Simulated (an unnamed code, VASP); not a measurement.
# Te2Pd in two plane-wave programs, part 2 of 2

Aim: how closely do two programs agree when they are given the same cell, functional and k mesh? The cell is taken from a series of runs on this material, whose earlier steps may have relaxed, scaled, displaced or heated it; both programs get it as it stands.

VASP 6.6.1 and the unnamed code.

So far: The structure; the unnamed code: zone-centre phonons, LDA.

## (3) VASP: zone-centre phonons, LDA

Level of this step: LDA; plane waves and PAW (Pd, Te) (VASP).

The same cell, functional (in two slightly different forms), mesh and smearing now go to VASP, with its own data sets.

Lines of VASP's logs that name or quote its potential files are left out.

Input file INCAR:

```
SYSTEM = Te2Pd
PREC = Accurate
ENCUT = 500
EDIFF = 1E-08
NELM = 120
ISMEAR = 1
SIGMA = 0.2
LREAL = .FALSE.
ALGO = Normal
GGA = PW92
NBANDS = 17
LASPH = .TRUE.
LORBIT = 11
LWAVE = .FALSE.
LCHARG = .FALSE.
ISIF = 2
IBRION = 8
GGA_COMPAT = .FALSE.
NELMDL = -8
KPAR = 2
```

Input file POSCAR:

```
Te2Pd
1.0
    3.8253868206      0.0000000000      0.0000000000
   -1.9126934103      3.3128821659      0.0000000000
    0.0000000000      0.0000000000     31.0000000000
Pd Te
1 2
Direct
    0.3333333333      0.6666666667      0.3225806452
    0.6666666666      0.3333333334      0.3709777295
    0.6666666666      0.3333333334      0.2741835608
```

Input file KPOINTS:

```
Automatic mesh
0
Gamma
15 15 1
0 0 0
```

The projector-augmented-wave data sets are Pd and Te (LDA family, release 64).

Command:

```sh
$ mpirun -np 2 vasp_std
```

Numbers of over 12 decimals in the logs are rounded to 6 here.

Output:

```text
[banner, memory and clock lines left out]
running    2 mpi-ranks, on    1 nodes
 distrk:  each k-point on    1 cores,    2 groups
 distr:  one band on    1 cores,    1 groups

 POSCAR found type information on POSCAR PdTe
 POSCAR found :  2 types and       3 ions
|                                                                             |
|               ----> ADVICE to this user running VASP <----                  |
|                                                                             |
|     You enforced a specific xc type in the INCAR file but a different       |
|     [... a line on the potential file left out ...]
|     I HOPE YOU KNOW WHAT YOU ARE DOING!                                     |
|                                                                             |

 LDA part: xc-table for (Slater(with rela. corr.)+PW92), standard interpolation
 POSCAR, INCAR and KPOINTS ok, starting setup
 FFT: planning ... GRIDC
 FFT: planning ... GRID_SOFT
 FFT: planning ... GRID
 WAVECAR not read
 entering main loop
       N       E                     dE             d eps       ncg     rms          rms(c)
DAV:   1     0.158004661470E+03    0.15800E+03   -0.62871E+03   918   0.852E+02
DAV:   2     0.709958635775E+00   -0.15729E+03   -0.14931E+03  1410   0.158E+02
DAV:   3    -0.141611283792E+02   -0.14871E+02   -0.14727E+02  1107   0.592E+01
DAV:   4    -0.144990629671E+02   -0.33793E+00   -0.33737E+00  1387   0.101E+01
DAV:   5    -0.145035277302E+02   -0.44648E-02   -0.44646E-02  1459   0.113E+00
DAV:   6    -0.145036109591E+02   -0.83229E-04   -0.83228E-04  1385   0.106E-01
DAV:   7    -0.145036136058E+02   -0.26467E-05   -0.26467E-05  1501   0.180E-02
DAV:   8    -0.145036136948E+02   -0.88985E-07   -0.88793E-07  1452   0.235E-03    0.125E+01
DAV:   9    -0.142864386251E+02    0.21718E+00   -0.56459E-01  1083   0.706E+00    0.706E+00
DAV:  10    -0.143055712730E+02   -0.19133E-01   -0.88214E-01  1110   0.899E+00    0.239E+00
DAV:  11    -0.141941772816E+02    0.11139E+00   -0.47221E-01  1030   0.705E+00    0.534E-01
DAV:  12    -0.141958201701E+02   -0.16429E-02   -0.28656E-02  1178   0.984E-01    0.475E-01
DAV:  13    -0.141948237449E+02    0.99643E-03   -0.33894E-03  1134   0.578E-01    0.141E-01
DAV:  14    -0.141949910045E+02   -0.16726E-03   -0.38702E-04  1095   0.124E-01    0.922E-02
[...]
DAV:  26    -0.141957565609E+02   -0.82663E-06   -0.27997E-08   906   0.138E-03    0.685E-04
DAV:  27    -0.141957567121E+02   -0.15117E-06   -0.37522E-09   966   0.701E-04    0.323E-04
DAV:  28    -0.141957570100E+02   -0.29790E-06   -0.52287E-09   910   0.372E-04    0.175E-04
DAV:  29    -0.141957571004E+02   -0.90364E-07   -0.50423E-10   968   0.187E-04    0.151E-04
DAV:  30    -0.141957571824E+02   -0.82046E-07    0.10749E-10   863   0.744E-05    0.106E-04
DAV:  31    -0.141957571940E+02   -0.11583E-07    0.46453E-10   838   0.990E-05    0.311E-05
DAV:  32    -0.141957572055E+02   -0.11539E-07    0.42106E-10   736   0.765E-05    0.428E-05
DAV:  33    -0.141957572081E+02   -0.25818E-08    0.55805E-10   840   0.371E-05
   1 F= -.14195757E+02 E0= -.14191681E+02  d E =-.122294E-01
 Linear response reoptimize wavefunctions to high precision
DAV:   1    -0.141957572087E+02   -0.62073E-09    0.57557E-10   878   0.156E-05
DAV:   2    -0.141957572088E+02   -0.75488E-10    0.58550E-10   877   0.401E-06
 Linear response DOF=           4
 Linear response progress:
  Degree of freedom:   1/  4
       N       E                     dE             d eps       ncg     rms          rms(c)
RMM:   1    -0.261462234563E+00   -0.26146E+00   -0.28177E-01  6842   0.341E+00
RMM:   2    -0.257346247529E+00    0.41160E-02   -0.65423E-03  5846   0.498E-01    0.152E-01
RMM:   3    -0.257571601900E+00   -0.22535E-03   -0.18271E-04  5815   0.940E-02    0.920E-02
RMM:   4    -0.258141168267E+00   -0.56957E-03   -0.30391E-04  6130   0.986E-02    0.165E-02
RMM:   5    -0.258076292441E+00    0.64876E-04   -0.60789E-06  6172   0.193E-02    0.992E-03
RMM:   6    -0.258020334121E+00    0.55958E-04   -0.54449E-06  6396   0.131E-02    0.166E-03
RMM:   7    -0.258026778283E+00   -0.64442E-05   -0.46221E-06  6537   0.475E-03    0.119E-03
RMM:   8    -0.258018770068E+00    0.80082E-05   -0.41690E-06  6653   0.104E-03    0.320E-04
RMM:   9    -0.258016892292E+00    0.18778E-05   -0.74355E-07  6772   0.465E-04    0.972E-05
RMM:  10    -0.258017049601E+00   -0.15731E-06   -0.50935E-07  6877   0.183E-04    0.590E-05
RMM:  11    -0.258016965237E+00    0.84364E-07   -0.18900E-07  6702   0.721E-05    0.163E-05
RMM:  12    -0.258017046077E+00   -0.80840E-07   -0.98473E-08  7036   0.226E-05    0.862E-06
RMM:  13    -0.258017131890E+00   -0.85814E-07   -0.18875E-08  6774   0.131E-05    0.135E-06
RMM:  14    -0.258017137398E+00   -0.55072E-08   -0.18468E-08  6682   0.495E-06    0.128E-06
 first order change of Fermi-energy   0.89591E-04
 force on displaced ion       1 direction 1 :  -6.650  -0.000   0.000
 Linear response progress:
  Degree of freedom:   2/  4
       N       E                     dE             d eps       ncg     rms          rms(c)
RMM:   1    -0.281421040603E+00   -0.28142E+00   -0.26972E-01  1709   0.334E+00
RMM:   2    -0.276756674697E+00    0.46644E-02   -0.65082E-03  1420   0.522E-01    0.170E-01
RMM:   3    -0.276940848243E+00   -0.18417E-03   -0.17209E-04  1427   0.976E-02    0.975E-02
RMM:   4    -0.277354460587E+00   -0.41361E-03   -0.98554E-05  1530   0.588E-02    0.221E-02
RMM:   5    -0.277401236992E+00   -0.46776E-04   -0.24209E-05  1618   0.210E-02    0.713E-03
RMM:   6    -0.277389258616E+00    0.11978E-04   -0.19234E-06  1588   0.749E-03    0.435E-03
RMM:   7    -0.277363944071E+00    0.25315E-04   -0.99387E-07  1600   0.691E-03    0.145E-03
RMM:   8    -0.277371353406E+00   -0.74093E-05   -0.40024E-07  1580   0.305E-03    0.719E-04
RMM:   9    -0.277369494077E+00    0.18593E-05   -0.85989E-08  1628   0.884E-04    0.357E-04
RMM:  10    -0.277367630439E+00    0.18636E-05    0.14714E-08  1621   0.465E-04    0.101E-04
RMM:  11    -0.277367982373E+00   -0.35193E-06   -0.41127E-08  1597   0.169E-04    0.342E-05
RMM:  12    -0.277368044838E+00   -0.62465E-07   -0.71296E-08  1678   0.497E-05    0.222E-05
RMM:  13    -0.277368073371E+00   -0.28533E-07   -0.27455E-08  1672   0.419E-05    0.981E-06
RMM:  14    -0.277368059910E+00    0.13462E-07   -0.29771E-08  1710   0.319E-05    0.796E-06
RMM:  15    -0.277368053870E+00    0.60399E-08   -0.17023E-08  1692   0.194E-05    0.415E-06
 first order change of Fermi-energy   0.43884E-03
 force on displaced ion       1 direction 3 :   0.000   0.000  -6.317
 Linear response progress:
  Degree of freedom:   3/  4
       N       E                     dE             d eps       ncg     rms          rms(c)
RMM:   1    -0.419775182569E-01   -0.41978E-01    0.25423E-02  9437   0.106E+00
RMM:   2    -0.411918570193E-01    0.78566E-03   -0.17864E-03  6203   0.234E-01    0.705E-02
RMM:   3    -0.411091672631E-01    0.82690E-04   -0.11316E-04  6204   0.585E-02    0.420E-02
RMM:   4    -0.410330685872E-01    0.76099E-04   -0.27494E-05  6612   0.210E-02    0.169E-02
RMM:   5    -0.409987882140E-01    0.34280E-04   -0.63189E-06  6747   0.751E-03    0.357E-03
RMM:   6    -0.409971168085E-01    0.16714E-05    0.83358E-07  6905   0.306E-03    0.162E-03
RMM:   7    -0.409966266731E-01    0.49014E-06    0.83409E-07  6968   0.805E-04    0.904E-04
RMM:   8    -0.409963203778E-01    0.30630E-06    0.48723E-07  6957   0.292E-04    0.400E-04
RMM:   9    -0.409960725435E-01    0.24783E-06    0.23284E-07  6900   0.201E-04    0.662E-05
RMM:  10    -0.409960217717E-01    0.50772E-07    0.11068E-07  7051   0.554E-05    0.260E-05
RMM:  11    -0.409960163828E-01    0.53889E-08    0.94972E-10  6915   0.303E-05    0.890E-06
 first order change of Fermi-energy   0.30976E-04
 force on displaced ion       2 direction 1 :  -3.918  -0.000  -0.000
 Linear response progress:
  Degree of freedom:   4/  4
       N       E                     dE             d eps       ncg     rms          rms(c)
RMM:   1    -0.785852412438E-01   -0.78585E-01    0.35101E-02  2114   0.104E+00
RMM:   2    -0.780502441882E-01    0.53500E-03   -0.16728E-03  1522   0.237E-01    0.182E-01
RMM:   3    -0.779741503009E-01    0.76094E-04   -0.25051E-04  1592   0.954E-02    0.109E-01
RMM:   4    -0.779807949423E-01   -0.66446E-05   -0.31441E-04  1648   0.969E-02    0.697E-02
RMM:   5    -0.779069725672E-01    0.73822E-04   -0.10747E-04  1593   0.605E-02    0.139E-02
RMM:   6    -0.778995333173E-01    0.74392E-05   -0.24224E-06  1623   0.115E-02    0.918E-03
RMM:   7    -0.778859124393E-01    0.13621E-04   -0.70188E-07  1611   0.514E-03    0.155E-03
RMM:   8    -0.778875273467E-01   -0.16149E-05   -0.96973E-08  1638   0.162E-03    0.905E-04
RMM:   9    -0.778874410184E-01    0.86328E-07    0.17173E-08  1644   0.982E-04    0.591E-04
RMM:  10    -0.778867505611E-01    0.69046E-06   -0.53190E-11  1646   0.342E-04    0.204E-04
RMM:  11    -0.778863598424E-01    0.39072E-06   -0.86827E-09  1657   0.215E-04    0.138E-04
RMM:  12    -0.778855419464E-01    0.81790E-06   -0.29608E-08  1676   0.354E-04    0.174E-04
RMM:  13    -0.778853545387E-01    0.18741E-06    0.77135E-08  1727   0.125E-04    0.939E-05
RMM:  14    -0.778852308042E-01    0.12373E-06    0.11477E-07  1739   0.970E-05    0.184E-05
RMM:  15    -0.778852094587E-01    0.21346E-07   -0.51193E-08  1720   0.382E-05    0.131E-05
RMM:  16    -0.778851958363E-01    0.13622E-07   -0.60994E-08  1753   0.450E-05    0.233E-05
RMM:  17    -0.778851923503E-01    0.34861E-08   -0.79748E-09  1713   0.186E-05    0.740E-06
 first order change of Fermi-energy  -0.14084E+01
 force on displaced ion       2 direction 3 :   0.000  -0.000  -6.240
 Linear response finished
```

OUTCAR, selected parts (step 3):

```text
ion  position               nearest neighbor table
   1  0.333  0.667  0.323-   2 2.67   2 2.67   2 2.67   3 2.67   3 2.67   3 2.67
   2  0.667  0.333  0.371-   1 2.67   1 2.67   1 2.67   3 3.00
   3  0.667  0.333  0.274-   1 2.67   1 2.67   1 2.67   2 3.00

  LATTYP: Found a hexagonal cell.
 ALAT       =     3.8253868206
 C/A-ratio  =     8.1037556341

 Subroutine GETGRP returns: Found 12 space group operations
 (whereof  6 operations were pure point group operations)

The static configuration has the point symmetry C_3v.
 The point group associated with its full space group is D_3h.

 Found     27 irreducible k-points:

   k-points           NKPTS =     27   k-points in BZ     NKDIM =     27   number of bands    NBANDS=     17

   dimension x,y,z NGX =    28 NGY =   28 NGZ =  240
   dimension x,y,z NGXF=    56 NGYF=   56 NGZF=  480

   ENCUT  =  500.0 eV  36.75 Ry    6.06 a.u.   6.97  6.97 56.52*2*pi/ulx,y,z

   NELECT =      22.0000    total number of electrons

 k-points in reciprocal lattice and weights: Automatic mesh
   0.00000000  0.00000000  0.00000000       0.004
   0.06666667  0.00000000  0.00000000       0.027
   0.13333333  0.00000000  0.00000000       0.027
   0.20000000  0.00000000  0.00000000       0.027
   0.26666667  0.00000000  0.00000000       0.027
   0.33333333  0.00000000  0.00000000       0.027
   0.40000000  0.00000000  0.00000000       0.027
   0.46666667  0.00000000  0.00000000       0.027
   0.06666667  0.06666667  0.00000000       0.027
[...]
0.33333333  0.26666667  0.00000000       0.053
   0.33333333  0.33333333  0.00000000       0.009

 average (electrostatic) potential at core
       1 -83.5652       2 -97.9553       3 -97.9553

  Total       -0.2462268     -0.2462268      0.0831657      0.0000000      0.0000000      0.0000000
  in kB       -1.0041598     -1.0041598      0.3391654      0.0000000      0.0000000      0.0000000
  external PRESSURE =      -0.5563847 kB  Pullay stress =       0.0000000 kB

  energy-cutoff  :      500.00
  volume of cell :      392.86
      direct lattice vectors                 reciprocal lattice vectors
     3.825386821  0.000000000  0.000000000     0.261411472  0.150925984  0.000000000
    -1.912693410  3.312882166  0.000000000     0.000000000  0.301851968  0.000000000
     0.000000000  0.000000000 31.000000000     0.000000000  0.000000000  0.032258065

 POSITION                                       TOTAL-FORCE (eV/Angst)
 -----------------------------------------------------------------------------------
     -0.00000      2.20859     10.00000         0.000000      0.000000      0.000000
      1.91269      1.10429     11.50031         0.000000     -0.000000      0.029769
      1.91269      1.10429      8.49969        -0.000000     -0.000000     -0.029769
 -----------------------------------------------------------------------------------
    total drift:                                0.000001     -0.000000      0.000019

 Eigenvectors and eigenvalues of the dynamical matrix
 ----------------------------------------------------

   1 f  =    4.651932 THz    29.228948 2PiTHz  155.171733 cm-1    19.238834 meV
             X         Y         Z           dx          dy          dz
     -0.000000  2.208588 10.000000     0.840052   -0.000005    0.000000
      1.912693  1.104294 11.500310    -0.383609    0.000002   -0.000000
      1.912693  1.104294  8.499690    -0.383609    0.000002    0.000000

   2 f  =    4.651932 THz    29.228948 2PiTHz  155.171733 cm-1    19.238834 meV
             X         Y         Z           dx          dy          dz
     -0.000000  2.208588 10.000000     0.000005    0.840052   -0.000000
      1.912693  1.104294 11.500310    -0.000002   -0.383609    0.000000
      1.912693  1.104294  8.499690    -0.000002   -0.383609   -0.000000

   3 f  =    4.531701 THz    28.473517 2PiTHz  151.161272 cm-1    18.741601 meV
             X         Y         Z           dx          dy          dz
     -0.000000  2.208588 10.000000     0.000000   -0.000000   -0.840478
      1.912693  1.104294 11.500310    -0.000000    0.000000    0.383143
      1.912693  1.104294  8.499690    -0.000000    0.000000    0.383143

   4 f  =    4.227865 THz    26.564458 2PiTHz  141.026387 cm-1    17.485036 meV
             X         Y         Z           dx          dy          dz
     -0.000000  2.208588 10.000000     0.000000   -0.000000    0.000000
      1.912693  1.104294 11.500310    -0.000000    0.000000    0.707107
      1.912693  1.104294  8.499690    -0.000000    0.000000   -0.707107

   5 f  =    2.939099 THz    18.466903 2PiTHz   98.037788 cm-1    12.155131 meV
             X         Y         Z           dx          dy          dz
     -0.000000  2.208588 10.000000    -0.000000   -0.000000   -0.000000
      1.912693  1.104294 11.500310    -0.707107   -0.000009    0.000000
      1.912693  1.104294  8.499690     0.707107    0.000009   -0.000000

   6 f  =    2.939099 THz    18.466903 2PiTHz   98.037788 cm-1    12.155131 meV
             X         Y         Z           dx          dy          dz
     -0.000000  2.208588 10.000000    -0.000000    0.000000    0.000000
      1.912693  1.104294 11.500310    -0.000009    0.707107    0.000000
      1.912693  1.104294  8.499690     0.000009   -0.707107    0.000000

   7 f/i=    0.000129 THz     0.000811 2PiTHz    0.004307 cm-1     0.000534 meV
             X         Y         Z           dx          dy          dz
     -0.000000  2.208588 10.000000     0.034498    0.541407   -0.000000
      1.912693  1.104294 11.500310     0.037773    0.592804   -0.000000
      1.912693  1.104294  8.499690     0.037773    0.592804   -0.000000

   8 f/i=    0.000129 THz     0.000811 2PiTHz    0.004307 cm-1     0.000534 meV
             X         Y         Z           dx          dy          dz
     -0.000000  2.208588 10.000000    -0.541407    0.034498   -0.000000
      1.912693  1.104294 11.500310    -0.592804    0.037773   -0.000000
      1.912693  1.104294  8.499690    -0.592804    0.037773   -0.000000

   9 f/i=    0.003432 THz     0.021565 2PiTHz    0.114483 cm-1     0.014194 meV
             X         Y         Z           dx          dy          dz
     -0.000000  2.208588 10.000000     0.000000    0.000000    0.541846
      1.912693  1.104294 11.500310     0.000000    0.000000    0.594308
      1.912693  1.104294  8.499690     0.000000    0.000000    0.594308

 ELASTIC MODULI CONTR FROM IONIC RELAXATION (kBar)
 Direction    XX          YY          ZZ          XY          YZ          ZX
 --------------------------------------------------------------------------------
 XX        -209.6515   -121.9473   -168.1045     -0.0000      0.0000      0.0000
 YY        -121.9473   -209.6515   -168.1045      0.0000      0.0000      0.0000
 ZZ        -168.1045   -168.1045   -170.4417      0.0000      0.0000      0.0000
 XY          -0.0000      0.0000      0.0000    -43.8521      0.0000     -0.0000
 YZ           0.0000      0.0000      0.0000      0.0000    -83.2200     -0.0000
 ZX           0.0000      0.0000      0.0000     -0.0000     -0.0000    -69.1804
 --------------------------------------------------------------------------------
```

## (4) Side by side

Known differences besides the potentials themselves: the unnamed code cuts the interaction across the vacuum, VASP repeats the sheet without a dipole correction; the data sets hold 50 valence electrons in the unnamed code (on its PAW soft_1 files) and 22 in VASP; the cutoff is 420 eV in the unnamed code and 500 eV in VASP; VASP's log shows a relativistic correction to its local exchange, the unnamed code's none. Total energies have different zeros and are not compared.

Compared:

| quantity | unnamed code | VASP | difference |
| --- | --- | --- | --- |
| optical mode 1 to 2 (cm⁻¹) | 97.5 | 98.0 | -0.50 % |
| optical mode 3 (cm⁻¹) | 139.6 | 141.0 | -0.98 % |
| optical mode 4 (cm⁻¹) | 150.7 | 151.2 | -0.32 % |
| optical mode 5 to 6 (cm⁻¹) | 154.8 | 155.2 | -0.24 % |

Modes are paired by rising frequency, not by their patterns, so a pair may set unlike modes beside each other; they are those without the splitting of longitudinal modes. Where the cell holds vacuum, a pressure given here is an average over it and none of the material.

## (5) Summary of results

```yaml
r_m_s_difference_of_the_optical_zone_centre_modes_each_program_s_sorted_by_frequency_zone_centre_phonons_lda: 0.70 cm⁻¹
difference_in_optical_mode_3_zone_centre_phonons_lda: -1.0 %
```

**Reading.** The r.m.s. difference of the optical zone-centre modes, each program's sorted by frequency is 0.70 cm⁻¹ (zone-centre phonons, LDA). The data sets hold unlike numbers of valence electrons (50 in the unnamed code and 22 in VASP), so part of the differences may come from the potentials. Among the rows given in per cent, the largest difference of the zone-centre phonons, LDA pair is in optical mode 3, -1.0 %. Such differences can come from data sets, numerical settings and the points named under the comparisons, not from the functional's error against experiment.

[Lines on the potential files, build, host, timing and source positions are cut from VASP's logs without a mark.]

[Logs are printed without paths, hosts, clocks, repeated set-up lines and the standing remarks that a program may print on its own settings, such as how far it seeks lower states.]

[Hosts, paths, dates, database ids (printed as entryN), source tags and the programs' standing remarks are cut or masked in the printed files.]

[VASP runs that did not converge can be left out without a line of their own.]
